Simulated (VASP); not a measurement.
Data:

```
CELL_PARAMETERS angstrom
      3.64624     0.00000     0.00000
     -1.82312     3.15774     0.00000
      0.00000     0.00000    12.30105
ATOMIC_POSITIONS crystal
  Ni 0.34916 0.70088 0.12698
  Ni 0.65173 0.31872 0.62492
  Ni 0.64457 0.31914 0.87555
  Ni 0.34380 0.67267 0.37533
  Sb 0.99921 0.00102 0.00363
  Sb 0.01578 0.00712 0.49445
  Sb 0.31355 0.65402 0.74754
  Sb 0.68219 0.32644 0.25160
```
Starting moments (μB, in the order of the record's atoms Ni Ni Ni Ni Sb Sb Sb Sb): 2.0 2.0 2.0 2.0 0.0 0.0 0.0 0.0.

Level of theory: PBE GGA, VASP's PBE PAW potentials (set 64) (plane waves; VASP). Numerical set-up: 300 eV cut-off, 4×4×1 Γ-centred mesh shifted by (0.5, 0.5, 0.5), Fermi-Dirac smearing of 0.050 eV, potentials Ni Sb.

Question: The ions are relaxed. Which structure does the run end with?

Answer: 
```
CELL_PARAMETERS angstrom
      3.64624     0.00000     0.00000
     -1.82312     3.15774     0.00000
      0.00000     0.00000    12.30105
ATOMIC_POSITIONS crystal
  Ni 0.34158 0.67380 0.13731
  Ni 0.65790 0.32453 0.63519
  Ni 0.65369 0.32589 0.86373
  Ni 0.34717 0.67441 0.36370
  Sb 0.99768 0.00399 0.00110
  Sb 0.00132 0.99791 0.49914
  Sb 0.32184 0.65829 0.74959
  Sb 0.67883 0.34119 0.25025
```
Space group P1 (1), at a tolerance of 0.03 Å. The cell ends with 0.00 μB, on the sites 0.00 0.00 0.00 0.00 0.00 0.00 0.00 0.00 μB.

Question: How much energy does the relaxation gain?

Answer: The energy (σ→0) changes by -32.4 meV/atom, in 6 ionic steps.

The structure was generated: NiSb was put into an ordered model structure, which need not be its known phase. In the starting cell atoms are displaced from their ideal sites. This run relaxes the ions in a fixed cell. The k-mesh is coarse (spacing up to 0.51 per Å, 2π included), so the numbers may not be converged in it. The run is one of a series of settings (EDIFFG = -0.1, IBRION = 2, NSW = 50 against the base run), some of them coarse on purpose.
